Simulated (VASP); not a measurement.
An input for the unnamed code (written as the equivalent of a VASP run, and not itself run):

Unnamed-code input:
```yaml
crystal:
  lattice:
    - [0.0000000, 3.3552966, 3.3552966]
    - [3.3552966, 0.0000000, 3.3552966]
    - [3.3552966, 3.3552966, 0.0000000]
  atoms:
    - { symbol: Sn, position: [0.0000000, 0.0000000, 0.0000000] }
    - { symbol: Sn, position: [0.2500000, 0.2500000, 0.2500000] }
kpoints:
  mp_grid: { grid: [9, 9, 9] }
hamiltonian:
  xc: revpbe
  pseudopotentials: { kind: paw }
scf:
  occupations: { method: methfessel_paxton, width: 0.1 }
  max_iter: 100
relax:
  max_steps: 60
  f_tol: 0.01
  cell: {}
output: { forces: true, stress: true, eigenvalues: true }
```

**Question.** Write the VASP files for the same calculation (revPBE).

**Answer.** One answer among several that fit: 
File KPOINTS:
```
Automatic mesh
0
Gamma
9 9 9
0 0 0
```

INCAR:
```
SYSTEM = Sn
ALGO = Normal   ! blocked Davidson
NSW = 60   ! most ionic steps
SIGMA = 0.1
IBRION = 2   ! conjugate gradients
ISIF = 3
LCHARG = .False.
EDIFFG = -0.01   ! ionic stop
ENCUT = 520   ! plane-wave cut-off (eV)
NELM = 100
EDIFF = 1E-6
LWAVE = .False.
LREAL = .False.   ! projection in real space or not
GGA = RE   ! revPBE
ISMEAR = 1   ! Methfessel-Paxton
LASPH = .True.
LMAXMIX = 4
PREC = Accurate
```

### POSCAR
```
Sn
1
   -0.0000000000     3.3552965935     3.3552965935
    3.3552965935     0.0000000000     3.3552965935
    3.3552965935     3.3552965935     0.0000000000
Sn
2
Direct
  0.0000000000   0.0000000000   0.0000000000
  0.2500000000   0.2500000000   0.2500000000
```

POTCAR, in this order: Sn_d (PBE.64 set). Program: vasp_std.

What does not carry over: each code has its own PAW files, so the cut-off isn't converted (ENCUT is set for VASP's; basis.ecutwfc is left out, and the unnamed code then takes the one that its files recommend); the unnamed code stops its SCF on the density residual and VASP on the energy change (EDIFF).

The compound is Sn in the diamond structure, grey tin, stable below 13 °C. This run relaxes it. Symmetry was kept, so distortions that lower it aren't found. The start is the result of an earlier pass.
